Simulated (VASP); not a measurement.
# MgHgSe2 (P-4m2) in VASP: single point with PBE

Aim: the single point of MgHgSe2 with PBE.

Program: VASP 6.6.1. These are calculated values, not measurements. Logs are shortened: lines on timing, memory, paths and dates and some standing lists are left out, and cuts for length are marked.

**1. The crystal as given**

It takes space group P-4m2 (No. 115, tetragonal). The conventional cell has a = 4.357 Å, b = 4.357 Å, c = 6.049 Å, α = 90.00°, β = 90.00°, γ = 90.00°. Mg (site symmetry -4m2) has 4 Se at 2.60 Å as nearest neighbours. Around Hg (site symmetry -4m2) lie 4 Se at 2.70 Å. Se (site symmetry 2mm) is surrounded by 2 Mg at 2.60 Å and 2 Hg at 2.70 Å.

The cell was built by a generator and needn't be a form met in nature.

**2. Single point, PBE**

Input file INCAR:

```
SYSTEM = MgHgSe2
PREC     = Accurate       ! precision mode
ENCUT    = 520            ! plane-wave cutoff, eV
EDIFF    = 1E-6           ! SCF threshold, eV
ISMEAR   = 0              ! smearing method
SIGMA    = 0.01           ! smearing width, eV
LREAL    = .False.        ! projectors in reciprocal space
LASPH    = .True.         ! aspherical terms in the spheres
NELM     = 60             ! most SCF steps
ALGO     = Normal         ! electronic algorithm
ISIF     = 2              ! what is computed and relaxed
LWAVE    = .False.        ! write WAVECAR
LCHARG   = .False.        ! write CHGCAR
GGA      = PE             ! functional
NBANDS   = 21             ! bands
```

Input file KPOINTS:

```
Automatic mesh
0
Gamma
  8 8 6
  0 0 0
```

Input file POSCAR:

```
MgHgSe2
1.0
    4.3572550599      0.0000000000      0.0000000000
    0.0000000000      4.3572550599      0.0000000000
    0.0000000000      0.0000000000      6.0486067822
Mg Hg Se
1 1 2
Direct
    0.0000000000      0.0000000000      0.0000000000
    0.5000000000      0.5000000000      0.5000000000
    0.0000000000      0.5000000000      0.2351206941
    0.5000000000      0.0000000000      0.7648793059
```

Potentials or basis: VASP PAW PBE potentials, release 64 (Mg, Hg, Se).

Command:

```bash
$ cat potpaw_PBE.64/Mg/POTCAR potpaw_PBE.64/Hg/POTCAR potpaw_PBE.64/Se/POTCAR > POTCAR
$ mpirun -np 1 vasp_std > vasp.out
```

OUTCAR:

```text
SYSTEM = MgHgSe2
   PREC = Accurate
   ENCUT = 520
   EDIFF = 1E-6
   ISMEAR = 0
   LREAL = .False.
   LASPH = .True.
   NELM = 60
   ISIF = 2
   GGA = PE

 ion  position               nearest neighbor table
   1  0.000  0.000  0.000-   3 2.60   4 2.60   3 2.60   4 2.60
   2  0.500  0.500  0.500-   3 2.70   4 2.70   4 2.70   3 2.70
   3  0.000  0.500  0.235-   1 2.60   1 2.60   2 2.70   2 2.70
   4  0.500  0.000  0.765-   1 2.60   1 2.60   2 2.70   2 2.70

  LATTYP: Found a simple tetragonal cell.
 ALAT       =     4.3572550599
 C/A-ratio  =     1.3881690879

  Lattice vectors:

 A1 = (   4.3572550599,   0.0000000000,   0.0000000000)
 A2 = (   0.0000000000,   4.3572550599,   0.0000000000)
 A3 = (   0.0000000000,   0.0000000000,   6.0486067822)

Analysis of symmetry for initial positions (statically):
=====================================================================
 Subroutine PRICEL returns:
 Original cell was already a primitive cell.

 Routine SETGRP: Setting up the symmetry group for a
 simple tetragonal supercell.

 Subroutine GETGRP returns: Found  8 space group operations
 (whereof  8 operations were pure point group operations)
 out of a pool of 16 trial point group operations.

The static configuration has the point symmetry D_2d.

Analysis of symmetry for dynamics (positions and initial velocities):
=====================================================================
 Subroutine PRICEL returns:
 Original cell was already a primitive cell.

 Routine SETGRP: Setting up the symmetry group for a
 simple tetragonal supercell.

 Subroutine GETGRP returns: Found  8 space group operations
 (whereof  8 operations were pure point group operations)
 out of a pool of 16 trial point group operations.

The dynamic configuration has the point symmetry D_2d.

 Subroutine INISYM returns: Found  8 space group operations
 (whereof  8 operations are pure point group operations),
 and found     1 'primitive' translations

----------------------------------------------------------------------------------------

                                     Primitive cell

  volume of cell :     114.8369

  direct lattice vectors                    reciprocal lattice vectors
     4.357255060  0.000000000  0.000000000     0.229502287  0.000000000  0.000000000
     0.000000000  4.357255060  0.000000000     0.000000000  0.229502287  0.000000000
     0.000000000  0.000000000  6.048606782     0.000000000  0.000000000  0.165327328

  length of vectors
     4.357255060  4.357255060  6.048606782     0.229502287  0.229502287  0.165327328

  position of ions in fractional coordinates (direct lattice)
     0.000000000  0.000000000  0.000000000
     0.500000000  0.500000000  0.500000000
     0.000000000  0.500000000  0.235120694
     0.500000000  0.000000000  0.764879306

  ion indices of the primitive-cell ions
   primitive index   ion index
                 1           1
                 2           2
                 3           3
                 4           4

----------------------------------------------------------------------------------------

 KPOINTS: Automatic mesh

Automatic generation of k-mesh.
 Grid dimensions read from file:
 generate k-points for:    8    8    6

 Generating k-lattice:

  Cartesian coordinates                     Fractional coordinates (reciprocal lattice)
     0.028687786  0.000000000  0.000000000     0.125000000  0.000000000  0.000000000
     0.000000000  0.028687786  0.000000000     0.000000000  0.125000000  0.000000000
     0.000000000  0.000000000  0.027554555     0.000000000  0.000000000  0.166666667

  Length of vectors
     0.028687786  0.028687786  0.027554555

  Shift w.r.t. Gamma in fractional coordinates (k-lattice)
     0.000000000  0.000000000  0.000000000

 Subroutine IBZKPT returns following result:
 ===========================================

 Found     60 irreducible k-points:

 Following reciprocal coordinates:
            Coordinates               Weight
  0.000000  0.000000  0.000000      1.000000
  0.125000  0.000000  0.000000      4.000000
  0.250000  0.000000  0.000000      4.000000
  0.375000  0.000000  0.000000      4.000000
  0.500000  0.000000  0.000000      2.000000
  0.125000  0.125000  0.000000      4.000000
[... 16 lines left out ...]
  0.375000  0.125000  0.166667     16.000000
  0.500000  0.125000  0.166667      8.000000
 [... further k-points ...]
   k-points           NKPTS =     60   k-points in BZ     NKDIM =     60   number of bands    NBANDS=     21
   number of dos      NEDOS =    301   number of ions     NIONS =      4
   total plane-waves  NPLWV =  49152
   dimension x,y,z NGX =    32 NGY =   32 NGZ =   48
   dimension x,y,z NGXF=    64 NGYF=   64 NGZF=   96
   ions per type =               1   1   2
   NGX,Y,Z   is equivalent  to a cutoff of  12.21, 12.21, 13.19 a.u.
   NGXF,Y,Z  is equivalent  to a cutoff of  24.42, 24.42, 26.39 a.u.
 SYSTEM =  MgHgSe2
   PREC   = accura    normal or accurate (medium, high low for compatibility)
   ISTART =      0    job   : 0-new  1-cont  2-samecut
   ICHARG =      2    charge: 1-file 2-atom 10-const
   ISPIN  =      1    spin polarized calculation?
   LNONCOLLINEAR =      F non collinear calculations
   LSORBIT =      F    spin-orbit coupling
   LASPH  =      T    aspherical Exc in radial PAW
   ENCUT  =  520.0 eV  38.22 Ry    6.18 a.u.   8.10  8.10 11.25*2*pi/ulx,y,z
   NELM   =     60;   NELMIN=  2; NELMDL= -5     # of ELM steps
   EDIFF  = 0.1E-05   stopping-criterion for ELM
   LREAL  =      F    real-space projection
   EDIFFG = 0.1E-04   stopping-criterion for IOM
   NSW    =      0    number of steps for IOM
   IBRION =     -1    ionic relax: 0-MD 1-quasi-New 2-CG
   NFREE  =      0    steps in history (QN), initial steepest desc. (CG)
   ISIF   =      2    stress and relaxation
   ISYM   =      2    0-nonsym 1-usesym 2-fastsym
   POTIM  = 0.5000    time-step for ionic-motion
   TEBEG  =    0.0;   TEEND  =   0.0 temperature during run
   PSTRESS=    0.0 pullay stress
   NELECT =      26.0000    total number of electrons
   NUPDOWN=      -1.0000    fix difference up-down
   EMIN   =  10.00;   EMAX   =-10.00  energy-range for DOS
   EFERMI =   0.00;   METHOD = LEGACY
   ISMEAR =     0;   SIGMA  =   0.01  broadening in eV -4-tet -1-fermi 0-gaus
   EFERMI_NEDOS =   21; number of points for ismear=-14 and -15
   IALGO  =     38    algorithm
   IMIX   =      4    mixing-type and parameters
     AMIX     =   0.40;   BMIX     =  1.00
     AMIX_MAG =   1.60;   BMIX_MAG =  1.00
  volume/ion in A,a.u.               =      28.71       193.74
  Fermi-wavevector in a.u.,A,eV,Ry     =   0.997789  1.885548 13.545736  0.995583
  Thomas-Fermi vector in A             =   2.129969
   LORBIT       =      0    0 simple, 1 ext, 2 COOP (PROOUT), +10 PAW based schemes
   GGA     = PE    functional components
   LHFCALC =     F    Hartree Fock is set to
   AEXX    =    0.0000 exact exchange contribution
   IVDW    =     0    specifies the selected vdW correction
   LEPSILON=     F    determine dielectric tensor
   LRPA    =     F    only Hartree local field effects (RPA)
 non-spin polarized calculation
 Gauss-broadening in eV      SIGMA  =   0.01
  energy-cutoff  :      520.00
  volume of cell :      114.84
 maximum number of plane-waves:      3128
   NGX = 17   NGY = 17   NGZ = 23

 number of electron      26.0000004 magnetization

 Free energy of the ion-electron system (eV)
  ---------------------------------------------------
  ext. energy  EPLUGINS =         0.00000000
  ---------------------------------------------------
  free energy    TOTEN  =       -11.55181799 eV

  energy without entropy =      -11.55181799  energy(sigma->0) =      -11.55181799

 E-fermi :   0.9300     XC(G=0):  -8.4052

 val. band max:        0.8324388686   @ k =   0.0000   0.0000   0.0000
 cond. band min:       1.3918426863   @ k =   0.0000   0.0000   0.0000
 fundamental gap:      0.5594038178
 Fermi energy:         0.9300042039

 k-point     1 :       0.0000    0.0000    0.0000
  band No.  band energies     occupation
      1     -11.4609      2.00000
      2     -10.8336      2.00000
      3      -5.2491      2.00000
      4      -5.2491      2.00000
      5      -5.0581      2.00000
      6      -5.0166      2.00000
[... 13 lines left out ...]
     20       9.8570      0.00000
     21      10.8467      0.00000

 k-point     2 :       0.1250    0.0000    0.0000
  band No.  band energies     occupation
      1     -11.4197      2.00000
      2     -10.8365      2.00000
      3      -5.2566      2.00000
      4      -5.2455      2.00000
      5      -5.0250      2.00000
      6      -4.9805      2.00000
[... 13 lines left out ...]
     20       9.6699      0.00000
     21      10.1013      0.00000

 k-point     3 :       0.2500    0.0000    0.0000
  band No.  band energies     occupation
      1     -11.3079      2.00000
      2     -10.8545      2.00000
      3      -5.2526      2.00000
      4      -5.2366      2.00000
      5      -4.9600      2.00000
      6      -4.8953      2.00000
[... 13 lines left out ...]
     20       9.0900      0.00000
     21       9.2620      0.00000

 k-point     4 :       0.3750    0.0000    0.0000
  band No.  band energies     occupation
      1     -11.1583      2.00000
      2     -10.9084      2.00000
      3      -5.2275      2.00000
      4      -5.2168      2.00000
      5      -4.9293      2.00000
      6      -4.8751      2.00000
[... 13 lines left out ...]
     20       8.2468      0.00000
     21       8.5994      0.00000

 k-point     5 :       0.5000    0.0000    0.0000
  band No.  band energies     occupation
      1     -11.0239      2.00000
      2     -11.0023      2.00000
      3      -5.2236      2.00000
      4      -5.1872      2.00000
      5      -4.9340      2.00000
      6      -4.8899      2.00000
[... 13 lines left out ...]
     20       7.9372      0.00000
     21       8.2071      0.00000
[... 382 lines left out ...]
     20       8.4292      0.00000
     21       9.7055      0.00000

 k-point    22 :       0.2500    0.1250    0.1667
  band No.  band energies     occupation
      1     -11.2445      2.00000
      2     -10.8787      2.00000
      3      -5.2420      2.00000
      4      -5.2231      2.00000
      5      -4.9451      2.00000
      6      -4.8929      2.00000
[... 13 lines left out ...]
     20       7.9911      0.00000
     21       9.1383      0.00000

 k-point    23 :       0.3750    0.1250    0.1667
  band No.  band energies     occupation
      1     -11.1123      2.00000
      2     -10.9106      2.00000
      3      -5.2187      2.00000
      4      -5.1792      2.00000
      5      -4.9294      2.00000
      6      -4.8699      2.00000
[... 13 lines left out ...]
     20       8.1573      0.00000
     21       8.9386      0.00000

 k-point    24 :       0.5000    0.1250    0.1667
  band No.  band energies     occupation
      1     -10.9983      2.00000
      2     -10.9824      2.00000
      3      -5.2113      2.00000
      4      -5.1436      2.00000
      5      -4.9460      2.00000
      6      -4.8610      2.00000
[... 13 lines left out ...]
     20       8.3948      0.00000
     21       8.5831      0.00000

 [... further k-points ...]
[... 5 lines left out ...]
  --------------------------------------------------------------------------------------
  -------------------------------------------------------------------------------------
  Total        0.0531061      0.0531061      0.0638568      0.0000000      0.0000000      0.0000000
  in kB        0.7409236      0.7409236      0.8909157      0.0000000      0.0000000      0.0000000
  external PRESSURE =       0.7909210 kB  Pullay stress =       0.0000000 kB

 VOLUME and BASIS-vectors are now :
 -----------------------------------------------------------------------------
  energy-cutoff  :      520.00
  volume of cell :      114.84
      direct lattice vectors                 reciprocal lattice vectors
     4.357255060  0.000000000  0.000000000     0.229502287  0.000000000  0.000000000
     0.000000000  4.357255060  0.000000000     0.000000000  0.229502287  0.000000000
     0.000000000  0.000000000  6.048606782     0.000000000  0.000000000  0.165327328

 POSITION                                       TOTAL-FORCE (eV/Angst)
 -----------------------------------------------------------------------------------
      0.00000      0.00000      0.00000        -0.000000     -0.000000      0.000000
      2.17863      2.17863      3.02430         0.000000     -0.000000      0.000000
      0.00000      2.17863      1.42215         0.000000      0.000000     -0.033364
      2.17863      0.00000      4.62645         0.000000      0.000000      0.033364
 -----------------------------------------------------------------------------------
    total drift:                                0.000000      0.000000     -0.000000

  FREE ENERGIE OF THE ION-ELECTRON SYSTEM (eV)
  ---------------------------------------------------
  free  energy   TOTEN  =       -11.5518179860 eV

  energy  without entropy=      -11.5518179860  energy(sigma->0) =      -11.55181799
```

Run time: 46 s. Hardware: 1 thread of Intel Xeon 6975P-C (Granite Rapids), shared host; peak memory 0.32 GiB.

Results:

```
Free energy            : -11.5518 eV
Pressure               : 0.1 GPa
Largest force          : 0.033 eV/Å
Band gap on the k mesh : 0.56 eV, direct
```

Forces on the atoms (eV/Å):
```
Mg   0.000  0.000  0.000
Hg   0.000  0.000  0.000
Se   0.000  0.000 -0.033
Se   0.000  0.000  0.033
```

Levels at points of the mesh, in eV from the valence-band top:
```tsv
k point	band 11	band 12	band 13	band 14	band 15	band 16
(0.00, 0.00, 0.00)	-0.18	0.00	0.00	0.56	3.49	3.85
(0.50, 0.00, 0.00)	-1.72	-1.03	-0.47	3.00	4.59	5.52
(0.50, 0.50, 0.00)	-1.53	-1.53	-1.44	2.40	3.29	3.29
(0.00, 0.00, 0.50)	-1.34	-0.56	-0.56	2.71	3.71	4.26
(0.50, 0.00, 0.50)	-0.77	-0.46	-0.37	1.53	3.50	6.13
(0.50, 0.50, 0.50)	-1.89	-1.89	-1.80	3.96	5.27	5.27
```

Caveat: spin-orbit coupling is left out, which moves the levels of the heavy elements.
